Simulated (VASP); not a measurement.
The level is HSE06 screened hybrid with VASP's PBE PAW potentials (set 64) (plane waves; VASP).

The input files of a VASP run:

File POSCAR:
```
Ga32As31Te
1.0
 11.5222104212   0.0000000000   0.0000000000
  0.0000000000  11.5222104212   0.0000000000
  0.0000000000   0.0000000000  11.5222104212
Ga As Te
32 31 1
Cart
  5.7539395099  11.5086607453  11.5123902602
  8.6390378945   2.8806697320  11.5072394542
  8.6405686306  11.5057060174   2.8807706159
  0.0007867930  11.5215863702  11.5213384975
  2.8696062208   2.8736777344  11.5127421243
  5.7607569691   5.7568613466  11.5083286372
  8.6490625587   8.6553092628  11.5095607567
  2.8634457062  11.5045035745   2.8715160917
  5.6312703177   2.7461218552   2.7664087714
  8.7714965158   5.8905275577   2.7519953941
  5.7625160246  11.5008788634   5.7646578342
  8.7803297591   2.7450332736   5.9028086808
  8.6502729657  11.5044500941   8.6597498686
  0.0136290489   5.7686413688  11.5105629160
  2.8798762907   8.6422353817  11.5215967552
  0.0170838616   2.8809863681   2.8823286711
  2.8654710066   5.7589266464   2.8806583343
  5.7619261301   8.6568637865   2.8840127585
  0.0146524320  11.5053586147   5.7688119816
  2.8579314863   2.8798618592   5.7626766523
  5.6218430387   5.8927007388   5.9068429247
  8.6403359810   8.6583445184   5.7597571823
  2.8800270116  11.5211202715   8.6428568747
  5.7620073375   2.8779638607   8.6639980845
  8.6413152030   5.7610711486   8.6625539805
  0.0149937718   8.6556462345   2.8729024222
  0.0183670487   5.7609491307   5.7602025906
  2.8665173098   8.6556741274   5.7674468140
  0.0173917892   2.8722845033   8.6623304992
  2.8616578048   5.7706071927   8.6616520277
  5.7533299700   8.6581392640   8.6620670968
  0.0009279919   8.6430074355   8.6419031595
  7.2115042233   1.4164348732   1.4192291383
 10.1071355421   4.3079733278   1.4152535114
 10.1090586244   1.4124738334   4.3101385873
  1.4394878113   1.4380630589   1.4378822028
  4.3004186096   4.3283490537   1.4223666408
  7.1889079105   7.2263768598   1.4150694268
 10.0847126858  10.0827104908   1.4383156637
  4.2890047978   1.4069892578   4.3395582149
 10.1083342806   7.2272477845   4.3329528013
  7.1895270760   1.4105986743   7.2318911811
 10.1135030809   4.3345503304   7.2338616738
 10.0834313100   1.4378075631  10.0842633541
  1.4421873269   7.2034441594   1.4384566933
  4.3184150521  10.0795741486   1.4389616012
  1.4404218996   4.3211603927   4.3203335382
  4.2949419578   7.2248280362   4.3116307965
  7.2014725537  10.0822973643   4.3208282846
  1.4388788429   1.4368125234   7.2058161735
  4.2872963801   4.3042605351   7.2367707750
  7.2131895309   7.2298588522   7.2321740537
 10.0838314602  10.0803556241   7.2040199646
  4.3177978015   1.4365319576  10.0839848058
  7.2010938682   4.3204013982  10.0831680252
 10.0852760412   7.2045473212  10.0823950669
  1.4397935439  10.0806048092   4.3207937514
  1.4394667372   7.2045021081   7.2039241333
  4.3183173933  10.0807367892   7.2058068325
  1.4406868286   4.3205473074  10.0872758326
  4.3185165939   7.2026309138  10.0853258125
  7.2014504979  10.0825858113  10.0857848424
  1.4403444358  10.0819704147  10.0819874422
  7.2020677784   4.3220864685   4.3322902592
```

KPOINTS:
```
Automatic mesh
0
Gamma
1 1 1
0 0 0
```

**INCAR**
```
! general
SYSTEM    =  Ga32As31Te
PREC      =  Normal
ENCUT     =  400
LREAL     =  Auto   ! projection in real space or not
LASPH     =  .TRUE.   ! aspherical one-centre terms
ISYM      =  0

! electronic loop
EDIFF     =  1E-5
NELM      =  50   ! most electronic steps
NELMIN    =  4
ALGO      =  Normal   ! blocked Davidson
LMAXMIX   =  4   ! l cut-off of mixed one-centre charges

! smearing
ISMEAR    =  0   ! Gaussian
SIGMA     =  0.05

! functional
GGA       =  PE   ! PBE
LHFCALC   =  .TRUE.
AEXX      =  0.25
HFSCREEN  =  0.2   ! 1/Angstrom
PRECFOCK  =  Fast

! spin
ISPIN     =  2
MAGMOM    =  64*0.0156
NUPDOWN   =  1

! ions
ISIF      =  0

! output
LWAVE     =  .FALSE.
LCHARG    =  .FALSE.
LORBIT    =  10
```

POTCAR, in this order: Ga As Te (PBE.64 set). Program: vasp_gam. Read from the step before: WAVECAR.

Q: What will the output report for the largest plane-wave count and the FFT grid (NGX, NGY, NGZ)?

A: 
- largest plane-wave count = 13913
- FFT grid (NGX, NGY, NGZ) = 56 × 56 × 56

The cell is a supercell with a defect, built from GaAs (zinc blende): Te_As. The cell's shape comes from a PBE relaxation.
